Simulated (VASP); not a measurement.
**Ge2SeO: structure and properties in VASP**

Aim: relax Ge2SeO, then compute properties on the relaxed cell. The steps: first try, rough relaxation of the start cell, relaxing cell and atoms (PBE + D3), second relaxation, single point with fields (PBE + D3), bands along the symmetry lines (PBE + D3), total and projected DOS (PBE + D3) and bands along the symmetry lines (PBE + D3 + SOC). The cell is invented: it takes the structure of a Materials Project entry for GeSe (space group 225 there), with some of its atoms replaced by other elements, volume scaled by an estimate. It may not be a known or stable phase.

Main program and level: VASP 6.6.1; PBE with D3; plane waves and PAW (Se, Ge_d, O).

Most raw output is cut from this account.

## 1. Starting point

Before any relaxation, the start is as follows. The structure is trigonal, space group R-3m (No. 166). Conventional cell: a = 3.667 Å, b = 3.667 Å, c = 17.963 Å, α = 90.00°, β = 90.00°, γ = 120.00°. Nearest to Se lie 6 Ge at 2.59 Å. Ge has 3 Se at 2.59 Å and 3 O at 2.59 Å nearest. Nearest to O lie 6 Ge at 2.59 Å. It derives from GeSe. it takes the structure of a Materials Project entry for GeSe (space group 225 there), with some of its atoms replaced by other elements, volume scaled by an estimate. Farther neighbours and most contacts between anions are not listed.

## 2. First try

This run is made with a changed input; what comes of it follows.

Input file INCAR:

```
SYSTEM = Ge2SeO
PREC = Accurate
ENCUT = 520
EDIFF = 1E-06
NELM = 59
ISMEAR = -1
SIGMA = 5
LREAL = .FALSE.
ALGO = Normal
GGA = PE
IVDW = 11
NBANDS = 26
LORBIT = 11
LWAVE = .FALSE.
LCHARG = .FALSE.
KPAR = 2
IBRION = 2
NSW = 30
ISIF = 3
EDIFFG = -0.01
```

Input file POSCAR:

```
Ge2SeO
1.0
    1.8333380000      1.0584780000      5.9876580000
   -1.8333380000      1.0584780000      5.9876580000
    0.0000000000     -2.1169570000      5.9876580000
Se Ge O
1 2 1
Direct
    0.0000000000      0.0000000000      0.0000000000
    0.7500000000      0.7500000000      0.7500000000
    0.2500000000      0.2500000000      0.2500000000
    0.5000000000      0.5000000000      0.5000000000
```

Input file KPOINTS:

```
Automatic mesh
0
Gamma
6 6 6
0 0 0
```

Potentials, in the order of the species: Se, Ge_d and O (PBE family, release 64).

The run is started by

```console
$ mpirun -np 2 vasp_std
```

Elapsed: 4.2 min, on 2 MPI ranks of AMD EPYC 7R43, shared host; peak memory 0.66 GiB.

The run was stopped at its time limit, by a STOPCAR file.

By then 1 ionic step had been finished.

The fault in the input: smearing far too wide (ISMEAR = -1 and SIGMA = 5.0). Lower SIGMA until the entropy term is about 1 meV an atom.

## 3. Rough relaxation of the start cell

The start is only an estimate, so a cheap relaxation brings it near a minimum before any careful run.

Input file INCAR:

```
SYSTEM = Ge2SeO
PREC = Normal
ENCUT = 520
EDIFF = 1E-05
NELM = 60
ISMEAR = 0
SIGMA = 0.05
LREAL = .FALSE.
ALGO = Fast
GGA = PE
IVDW = 11
NBANDS = 26
LORBIT = 11
LWAVE = .FALSE.
LCHARG = .FALSE.
KPAR = 2
IBRION = 2
NSW = 40
ISIF = 3
EDIFFG = -0.04
```

POSCAR is that of step 2.

Input file KPOINTS:

```
Automatic mesh
0
Gamma
5 5 5
0 0 0
```

The run is started by

```console
$ mpirun -np 2 vasp_std
```

Elapsed: 3.7 min, on 2 MPI ranks; peak memory 0.42 GiB; 7.3 min of CPU time.

The k-mesh is coarse for a metal. This relaxation is a rough one on cheap settings, only to bring the start near its minimum. The run keeps the 12 symmetry operations of its start, so it cannot find a distortion of lower symmetry.

Relaxation path:

```tsv
step	energy less that of the first step (eV)	largest force (eV/Å)	pressure (GPa)	volume (Å³)
1	0.0000	2.9937	4.78	69.72
2	-0.6046	1.1782	-4.49	75.09
3	-0.6284	0.8620	-5.97	76.28
4	-0.8023	0.0613	0.42	70.19
5	-0.8023	0.0782	0.40	70.26
6	-0.8049	0.0053	0.21	70.48
7	-0.8053	0.0359	0.18	70.57
8	-0.8054	0.0818	0.03	70.73
9	-0.8055	0.0322	0.05	70.65
```

```tsv
conventional cell, symmetrised	before	after	change
a (Å)	3.667	3.712	+1.2 %
b (Å)	3.667	3.712	+1.2 %
c (Å)	17.963	17.767	-1.1 %
volume (Å³/atom)	17.43	17.66	+1.3 %
```

The atoms that moved most (Å, as changes of fractional coordinates times the final cell):

```tsv
atom	dx	dy	dz	length
Ge2	0.000	0.000	0.274	0.274
Ge3	0.000	0.000	-0.274	0.274
```

Final coordinates:

```
Se Ge O
1.0
     1.85577    1.07143    5.92237
    -1.85577    1.07143    5.92237
     0.00000   -2.14286    5.92237
Se Ge O
1 2 1
Direct
  0.00000 0.00000 0.00000
  0.76544 0.76544 0.76544
  0.23456 0.23456 0.23456
  0.50000 0.50000 0.50000
```

Numbers from this step:

```
electrons                       : 40
bands                           : 26
irreducible k-points            : 19
symmetry operations             : 12
free energy (TOTEN)             : -19.60 eV
energy at zero smearing         : -19.60 eV
Fermi energy                    : 5.567 eV
pressure                        : 0.04857 GPa
metallic                        : yes
SCF cycles over all ionic steps : 68
```

It ends with a largest force of 0.032 eV/Å and a pressure of 0.05 GPa.

## 4. Relaxing cell and atoms (PBE + D3)

Properties are meant for the cell that this level of theory prefers, so cell and atoms are relaxed first (ISIF = 3) until forces and stress are small; EDIFFG sets the threshold.

Input file INCAR:

```
SYSTEM = Ge2SeO
PREC = Accurate
ENCUT = 520
EDIFF = 1E-06
NELM = 100
ISMEAR = 0
SIGMA = 0.05
LREAL = .FALSE.
ALGO = Normal
GGA = PE
IVDW = 11
NBANDS = 26
LORBIT = 11
LWAVE = .FALSE.
LCHARG = .FALSE.
KPAR = 2
IBRION = 2
NSW = 60
ISIF = 3
EDIFFG = -0.01
```

Input file POSCAR:

```
Ge2SeO
1.0
    1.8557705637      1.0714294515      5.9223723186
   -1.8557705637      1.0714294515      5.9223723186
    0.0000000000     -2.1428599016      5.9223723161
Se Ge O
1 2 1
Direct
    0.0000000000      0.0000000000      0.0000000000
    0.7654368439      0.7654368439      0.7654368438
    0.2345631561      0.2345631561      0.2345631562
    0.5000000000      0.5000000000      0.5000000000
```

Input file KPOINTS:

```
Automatic mesh
0
Gamma
6 6 6
0 0 0
```

The run is started by

```console
$ mpirun -np 2 vasp_std
```

Wall time 26 min (2 MPI ranks); peak memory 0.83 GiB.

The steps of the relaxation:

```tsv
step	energy less that of the first step (eV)	largest force (eV/Å)	pressure (GPa)	volume (Å³)
1	0.0000	0.0440	0.16	70.65
2	-0.0005	0.0312	0.20	70.83
3	-0.0015	0.0155	0.46	71.37
4	0.0022	0.1716	-0.28	72.44
5	-0.0015	0.0268	0.39	71.48
6	-0.0018	0.0309	0.41	71.59
7	-0.0023	0.0474	0.25	71.92
8	-0.0024	0.0556	0.21	72.04
9	-0.0027	0.0497	0.20	72.12
10	-0.0035	0.0369	-0.06	72.35
11	-0.0034	0.0200	-0.80	72.82
12	-0.0038	0.0297	-0.24	72.52
13	-0.0038	0.0270	-0.34	72.58
14	-0.0042	0.0102	-0.26	72.51
15	-0.0045	0.0278	0.12	72.34
16	-0.0045	0.0191	0.04	72.38
17	-0.0046	0.0157	-0.05	72.39
18	-0.0046	0.0125	-0.07	72.41
19	-0.0046	0.0062	-0.06	72.43
```

```tsv
conventional cell, symmetrised	before	after	change
a (Å)	3.712	3.736	+0.7 %
b (Å)	3.712	3.736	+0.7 %
c (Å)	17.767	17.976	+1.2 %
volume (Å³/atom)	17.66	18.11	+2.5 %
```

The atoms that moved most (Å, as changes of fractional coordinates times the final cell):

```tsv
atom	dx	dy	dz	length
Ge2	0.000	0.000	-0.010	0.010
Ge3	0.000	0.000	0.010	0.010
```

Final coordinates:

```
Se Ge O
1.0
     1.86808    1.07854    5.99191
    -1.86808    1.07854    5.99191
     0.00000   -2.15707    5.99191
Se Ge O
1 2 1
Direct
  0.00000 0.00000 0.00000
  0.76486 0.76486 0.76486
  0.23514 0.23514 0.23514
  0.50000 0.50000 0.50000
```

This step gave:

* irreducible k-points: 32
* Fermi energy: 5.283 eV
* pressure: -0.05697 GPa
* SCF cycles over all ionic steps: 135

It ends with a largest force of 0.006 eV/Å and a pressure of -0.06 GPa.

## 5. Second relaxation

The basis stayed that of the start cell while the cell moved. A rerun from the cell reached resets it; the error of the finite cutoff stays.

INCAR is that of step 4.

Input file POSCAR:

```
Ge2SeO
1.0
    1.8680805134      1.0785366012      5.9919104936
   -1.8680805134      1.0785366012      5.9919104936
    0.0000000000     -2.1570742192      5.9919104932
Se Ge O
1 2 1
Direct
    0.0000000000      0.0000000000      0.0000000000
    0.7648635595      0.7648635595      0.7648635593
    0.2351364405      0.2351364405      0.2351364407
    0.5000000000      0.5000000000      0.5000000000
```

KPOINTS is that of step 4.

The run is started by

```console
$ mpirun -np 2 vasp_std
```

The job ended after 2.5 min (2 MPI ranks; peak memory 0.65 GiB; 4.9 min of CPU time).

Little changed from the start: no atom moved by 0.005 Å and no cell edge by 0.1 %.

This step gave:

```
pressure                        : -0.05238 GPa
SCF cycles over all ionic steps : 14
```

It ends with a largest force of 0.006 eV/Å and a pressure of -0.05 GPa. The volume moved by under 0.01 %: the run met its threshold at the first step.

## 6. Single point with fields (PBE + D3)

A single point on the relaxed cell gives a clean self-consistent state, with density, ELF and potential written out.

Edit INCAR of step 5 so:

```diff
@@ -14,7 +14,5 @@
 LWAVE = .FALSE.
-LCHARG = .FALSE.
-KPAR = 2
-IBRION = 2
-NSW = 60
-ISIF = 3
-EDIFFG = -0.01
+LCHARG = .TRUE.
+ISIF = 2
+LELF = .TRUE.
+LVHAR = .TRUE.
```

POSCAR is that of step 5.

KPOINTS is that of step 5.

The run is started by

```console
$ mpirun -np 2 vasp_std
```

Run time: 3.1 min. Hardware: 2 MPI ranks; peak memory 0.43 GiB.

This step gave:

```
SCF cycles : 14
```

Valence electrons inside each PAW sphere by angular momentum. Sphere charges, by row:

```tsv
atom	s (e)	p (e)	d (e)	tot (e)
Se1	1.47	2.314	0.036	3.821
Ge2	1.37	0.624	10.03	12.02
Ge3	1.37	0.624	10.03	12.02
O4	1.6	3.233	0	4.833
```

Valence density in the ac plane of the conventional cell at fractional y = 0.000, with atoms of Se and Ge and O within 0.2 Å of it. It is the smooth field of the valence electrons, not physical close to the nuclei.

Ten steps, logarithmic in the rise over the least value, from '0' (0 e/Å³) to '9' (15 e/Å³), each cell a mean:
```
33332100012333
22111111111122
00001111110000
00001111110000
65321111111245
99631100012489
65321111111246
00111222211100
00001222211000
00001112110000
22111111111112
76531110112357
66421111111356
11101111111011
00001112110000
00011222211000
11111122211111
87521100111367
98631100012479
43211111111123
00001111110000
00001111111000
22211111111222
23332100012332
```
Columns run along a (3.7 Å), rows up along c (18.0 Å), edges of the conventional cell, whose origin can differ from the input's. Atoms in or near the plane, at fractional coordinates: Se at (0.00, 0.00), Ge at (0.00, 0.76), Ge at (0.00, 0.24), O at (0.00, 0.50).

Electrostatic potential energy in the ac plane of the conventional cell at fractional y = 0.000, with atoms of Se and Ge and O within 0.2 Å of it. With pseudopotentials it is smooth inside the atoms' cores, unlike the true potential.

Ten even steps from '_' (-51 eV) to '@' (3 eV), each cell a mean:
```
::..--##@@@@@@@@@@@@%%++::..
%%%%@@@@@@@@@@@@@@@@@@@@@@%%
@@@@@@@@@@@@%%%%%%@@@@@@@@@@
@@@@@@@@@@@@@@@@@@@@@@@@@@@@
==++**%%@@@@@@@@@@@@@@##++==
____..++%%@@@@@@@@@@##==____
--==**%%@@@@@@@@@@@@%%##++==
@@@@@@@@@@@@%%%%@@@@@@@@@@@@
@@@@@@@@@@@@@@%%@@@@@@@@@@@@
@@@@@@@@@@@@%%%%@@@@@@@@@@@@
@@@@@@@@@@@@%%%%%%@@@@@@@@@@
..::##@@@@@@@@@@@@@@@@@@++::
--==%%@@@@@@@@@@@@@@@@@@##==
@@@@@@@@@@%%%%%%%%@@@@@@@@@@
@@@@@@@@@@@@@@@@@@@@@@@@@@@@
@@@@@@@@@@@@%%%%%%@@@@@@@@@@
%%@@@@@@@@@@@@@@@@@@@@@@@@@@
..::==##@@@@@@@@@@@@%%**--::
____::++%%@@@@@@@@@@%%==..__
****%%@@@@@@@@@@@@@@@@%%##**
@@@@@@@@@@@@@@@@@@@@@@@@@@@@
@@@@@@@@@@@@%%%%%%@@@@@@@@@@
####%%@@@@@@@@@@@@@@@@@@%%##
--..::**%%@@@@@@@@@@%%==..::
```
Columns run along a (3.7 Å; values clipped at the 3rd and 97th percentile), rows up along c (18.0 Å), edges of the conventional cell, whose origin can differ from the input's. Atoms in or near the plane, at fractional coordinates: Se at (0.00, 0.00), Ge at (0.00, 0.76), Ge at (0.00, 0.24), O at (0.00, 0.50).

ELF in the ac plane of the conventional cell at fractional y = 0.000, with atoms of Se and Ge and O within 0.2 Å of it. It is the smooth field of the valence electrons, not physical close to the nuclei.

Values, 24 rows by 14 columns, each cell a mean:
```
0.70 0.76 0.83 0.80 0.66 0.38 0.18 0.13 0.23 0.50 0.72 0.82 0.81 0.74
0.60 0.58 0.51 0.42 0.34 0.30 0.30 0.30 0.30 0.31 0.36 0.45 0.54 0.59
0.09 0.09 0.10 0.14 0.21 0.27 0.30 0.31 0.29 0.26 0.19 0.12 0.09 0.09
0.21 0.18 0.14 0.12 0.15 0.21 0.26 0.28 0.25 0.19 0.14 0.12 0.16 0.19
0.46 0.46 0.43 0.33 0.22 0.19 0.22 0.24 0.21 0.18 0.25 0.37 0.45 0.46
0.43 0.32 0.43 0.47 0.35 0.19 0.10 0.09 0.12 0.25 0.40 0.49 0.36 0.34
0.40 0.41 0.43 0.39 0.35 0.33 0.35 0.36 0.34 0.34 0.37 0.41 0.43 0.40
0.17 0.17 0.21 0.32 0.50 0.66 0.73 0.75 0.71 0.61 0.44 0.27 0.19 0.17
0.03 0.05 0.12 0.27 0.45 0.60 0.67 0.69 0.66 0.55 0.39 0.21 0.08 0.04
0.04 0.04 0.07 0.13 0.25 0.36 0.43 0.44 0.41 0.32 0.20 0.10 0.05 0.04
0.49 0.43 0.30 0.20 0.21 0.31 0.38 0.40 0.36 0.27 0.19 0.22 0.35 0.46
0.65 0.75 0.76 0.55 0.26 0.17 0.19 0.20 0.18 0.18 0.35 0.65 0.78 0.72
0.72 0.76 0.71 0.47 0.24 0.19 0.23 0.26 0.22 0.19 0.31 0.57 0.75 0.75
0.34 0.28 0.19 0.15 0.21 0.33 0.39 0.41 0.38 0.29 0.18 0.15 0.23 0.31
0.03 0.04 0.07 0.15 0.27 0.39 0.46 0.48 0.45 0.35 0.22 0.11 0.05 0.03
0.04 0.06 0.14 0.30 0.50 0.66 0.72 0.74 0.71 0.61 0.43 0.23 0.10 0.05
0.24 0.24 0.25 0.32 0.46 0.61 0.68 0.70 0.66 0.56 0.41 0.29 0.24 0.24
0.39 0.40 0.45 0.43 0.35 0.27 0.25 0.25 0.25 0.30 0.38 0.45 0.43 0.39
0.43 0.34 0.44 0.46 0.33 0.17 0.10 0.09 0.12 0.23 0.38 0.48 0.38 0.36
0.47 0.45 0.38 0.27 0.19 0.20 0.26 0.28 0.24 0.19 0.21 0.31 0.41 0.46
0.13 0.11 0.10 0.11 0.15 0.21 0.25 0.27 0.24 0.19 0.14 0.10 0.10 0.12
0.16 0.15 0.15 0.17 0.24 0.30 0.32 0.33 0.31 0.28 0.21 0.16 0.15 0.16
0.70 0.69 0.63 0.53 0.40 0.30 0.26 0.26 0.27 0.33 0.44 0.57 0.66 0.69
0.62 0.72 0.83 0.83 0.71 0.41 0.17 0.11 0.23 0.54 0.77 0.84 0.80 0.68
```
Columns run along a (3.7 Å), rows up along c (18.0 Å), edges of the conventional cell, whose origin can differ from the input's. Atoms in or near the plane, at fractional coordinates: Se at (0.00, 0.00), Ge at (0.00, 0.76), Ge at (0.00, 0.24), O at (0.00, 0.50).

In this run the pressure is -0.05 GPa, small enough to go on.

## 7. Bands along the symmetry lines (PBE + D3)

Levels along the symmetry lines show where the bands peak and cross; KPOINTS_OPT computes them in the converged potential.

Input file INCAR:

```
SYSTEM = Ge2SeO
PREC = Accurate
ENCUT = 520
EDIFF = 1E-06
NELM = 100
ISMEAR = 0
SIGMA = 0.05
LREAL = .FALSE.
ALGO = Normal
GGA = PE
IVDW = 11
NBANDS = 34
LORBIT = 11
LWAVE = .FALSE.
LCHARG = .FALSE.
KPAR = 2
```

POSCAR is that of step 6.

KPOINTS is that of step 6.

Input file KPOINTS_OPT:

```
Line mode
16
Line-mode
Reciprocal
  0.00000000   0.00000000   0.00000000 GAMMA
  0.50000000   0.00000000   0.00000000 L

  0.50000000   0.00000000   0.00000000 L
  0.50000000   0.18826639  -0.18826639 B1

  0.81173361   0.50000000   0.18826639 B
  0.50000000   0.50000000   0.50000000 Z

  0.50000000   0.50000000   0.50000000 Z
  0.00000000   0.00000000   0.00000000 GAMMA

  0.00000000   0.00000000   0.00000000 GAMMA
  0.34413319   0.00000000  -0.34413319 X

  0.65586681   0.34413319   0.00000000 Q
  0.50000000   0.50000000   0.00000000 F

  0.50000000   0.50000000   0.00000000 F
  0.65586681   0.65586681   0.18826639 P1

  0.65586681   0.65586681   0.18826639 P1
  0.50000000   0.50000000   0.50000000 Z

  0.50000000   0.00000000   0.00000000 L
  0.81173361   0.34413319   0.34413319 P
```

The run is started by

```console
$ mpirun -np 2 vasp_std
```

Wall time 12 min (2 MPI ranks); peak memory 0.75 GiB; 23 min of CPU time.

Spin-orbit coupling is off here; it would split degenerate levels.

Numbers from this step:

```yaml
scf_cycles: 13
bands: 34
pressure: -0.07574 GPa
```

The electronic bands at the labelled points (eV, zero at the Fermi level; # counts the bands kept):

```tsv
point	#5	#6	#7	#8	#9	#10	#11	#12
Γ	-2.54	-1.44	-1.44	0.23	0.39	1.71	1.71	5.12
0.47 of the way	-2.92	-2.15	-2.00	-1.43	1.47	2.50	2.70	4.27
L	-4.12	-2.77	-2.73	-2.51	2.04	2.72	2.87	3.02
0.47 of the way	-4.31	-4.22	-1.56	-1.29	0.99	2.01	2.70	4.40
B1	-3.78	-3.51	-2.19	-1.78	1.67	1.88	2.81	3.64
jump to B	-3.78	-3.51	-2.19	-1.78	1.67	1.88	2.81	3.64
0.53 of the way	-3.13	-2.63	-1.78	-1.56	0.80	1.97	3.16	3.52
Z	-2.25	-1.53	-1.53	-1.36	2.89	3.02	3.02	3.06
0.47 of the way	-2.43	-1.49	-1.49	-0.84	1.67	2.15	2.15	4.30
Γ	-2.54	-1.44	-1.44	0.23	0.39	1.71	1.71	5.12
0.47 of the way	-3.39	-2.23	-1.63	-1.16	1.16	2.60	2.88	4.04
X	-4.17	-3.30	-2.43	-1.31	1.41	1.93	2.50	4.42
jump to Q	-4.17	-3.30	-2.43	-1.31	1.41	1.93	2.50	4.42
0.53 of the way	-3.87	-3.18	-2.77	-0.80	0.61	2.11	2.53	4.26
F	-4.03	-2.45	-2.18	-0.39	0.02	2.06	2.06	3.87
0.47 of the way	-4.01	-2.61	-2.21	-0.33	-0.03	2.09	2.10	3.84
P1	-3.94	-3.05	-2.30	-0.67	0.36	2.16	2.21	3.87
0.47 of the way	-3.42	-2.57	-1.90	-0.75	0.43	2.01	2.29	4.68
Z	-2.25	-1.53	-1.53	-1.36	2.89	3.02	3.02	3.06
jump to L	-4.12	-2.77	-2.73	-2.51	2.04	2.72	2.87	3.02
0.47 of the way	-4.03	-3.28	-2.63	-1.75	1.65	2.13	2.65	3.78
P	-3.94	-3.05	-2.30	-0.67	0.36	2.16	2.21	3.87
```

Of the projections kept (Se, Ge, O), the largest for each band there; the rest of the weight can lie on other orbitals:

```tsv
point	#5	#6	#7	#8	#9	#10	#11	#12
Γ	O 0.72	Se 0.89	Se 0.89	Ge 0.71	Ge 0.49	Ge 0.95	Ge 0.95	Ge 0.82
L	O 0.81	Se 0.79	Ge 0.63	O 0.60	O 0.62	Ge 0.49	Ge 0.63	Ge 0.48
B1	O 0.74	Se 0.64	O 0.43	Ge 0.37	Ge 0.60	O 0.49	Ge 0.71	Ge 0.50
B	O 0.74	Se 0.64	O 0.43	Ge 0.37	Ge 0.60	O 0.49	Ge 0.71	Ge 0.50
Z	Ge 0.51	Se 0.86	Se 0.86	O 0.68	Ge 0.60	Ge 0.86	Ge 0.86	Ge 0.70
Γ	O 0.72	Se 0.89	Se 0.89	Ge 0.71	Ge 0.49	Ge 0.95	Ge 0.95	Ge 0.82
```

There is no gap at this level.

(Continued in part 2 of 2.)

[Lines on the potential files, build, host, timing and source positions are cut from VASP's logs without a mark.]

[Logs are printed without paths, hosts, clocks, repeated set-up lines and the standing remarks that a program may print on its own settings, such as how far it seeks lower states.]

[Hosts, paths, dates, database ids (printed as entryN), source tags and the programs' standing remarks are cut or masked in the printed files.]

[A measured line is paired with the nearest computed mode of its activity, which favours agreement.]

[In band tables of VASP the shares of atoms and orbitals are scaled to a sum of 1 inside the atoms' spheres.]
